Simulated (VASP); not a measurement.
Level of theory: PBE GGA, VASP's PBE PAW potentials (set 64) (plane waves; VASP).

A VASP calculation is set up with these files.

INCAR:
```
! general
SYSTEM =ZnCu2SnS4
PREC   =Accurate
ENCUT  =300   ! plane-wave cut-off (eV)
LREAL  =.False.   ! projection in real space or not
LASPH  =.True.   ! aspherical one-centre terms

! electronic loop
EDIFF  =1E-6
NELM   =100   ! most electronic steps
ALGO   =Normal   ! blocked Davidson
LMAXMIX=4   ! l cut-off of mixed one-centre charges

! smearing
ISMEAR =-1   ! Fermi-Dirac
SIGMA  =0.1   ! width (eV)

! functional
GGA    =PE   ! PBE

! ions
ISIF   =2

! output
LWAVE  =.False.
LCHARG =.False.
```

### KPOINTS
```
Automatic mesh
0
Gamma
2 2 2
0 0 0
```

POSCAR:
```
ZnCu2SnS4
1
   -2.7138010000     2.7138010000     5.4285260000
    2.7138010000    -2.7138010000     5.4285260000
    2.7138010000     2.7138010000    -5.4285260000
Zn Cu Sn S
1 2 1 4
Direct
  0.7500000000   0.2500000000   0.5000000000
  0.0000000000   0.0000000000   0.0000000000
  0.2500000000   0.7500000000   0.5000000000
  0.5000000000   0.5000000000   0.0000000000
  0.3643200000   0.3712400000   0.4775800000
  0.6287600000   0.1063400000   0.9930800000
  0.8936600000   0.8867400000   0.5224200000
  0.1132600000   0.6356800000   0.0069200000
```

POTCAR, in this order: Zn Cu Sn_d S (PBE.64 set). Program: vasp_std.

At this cut-off the stress carries a Pulay error, which pulls relaxed volumes low. Gaps are read on the run's mesh, which can miss a band edge. Unless said otherwise, spin-orbit coupling is left out, though it shifts the bands of the heavy elements here.

### Question
Predict the energy per atom (σ→0), pressure, largest force, band gap (on the k-mesh).

### Answer

The energy per atom (σ→0) is -390.4 kJ/mol of atoms and the band gap (on the k-mesh) comes out as 0.20 eV. The pressure is 1.35 GPa and the largest force is 0.119 eV/Å.

OSZICAR:
```
...
DAV:  12    -0.323915615401E+02   -0.45791E-03   -0.14706E-02   528   0.157E+00    0.172E-01
DAV:  13    -0.323919048540E+02   -0.34331E-03   -0.24658E-03   496   0.480E-01    0.153E-01
DAV:  14    -0.323917544207E+02    0.15043E-03   -0.31008E-04   552   0.267E-01    0.107E-01
DAV:  15    -0.323917402444E+02    0.14176E-04   -0.20486E-04   552   0.184E-01    0.495E-02
DAV:  16    -0.323917129856E+02    0.27259E-04   -0.12455E-04   528   0.225E-01    0.773E-03
DAV:  17    -0.323917154993E+02   -0.25137E-05   -0.28269E-05   392   0.301E-02    0.497E-03
DAV:  18    -0.323917156325E+02   -0.13320E-06   -0.11417E-06   264   0.153E-02
   1 F= -.32391716E+02 E0= -.32366596E+02  d E =-.502386E-01
```

The structure comes from a computed database's ZnCu2SnS4 entry, in the kesterite structure, with the cell rescaled. It was not relaxed at this level, so the pressure reflects the chosen volume. The k-mesh is coarse (spacing up to 0.82 per Å, 2π included), so the numbers may not be converged in it. The run is one of a series of settings (KPOINTS 2×2×2 Γ-centred mesh against the base run), some of them coarse on purpose.
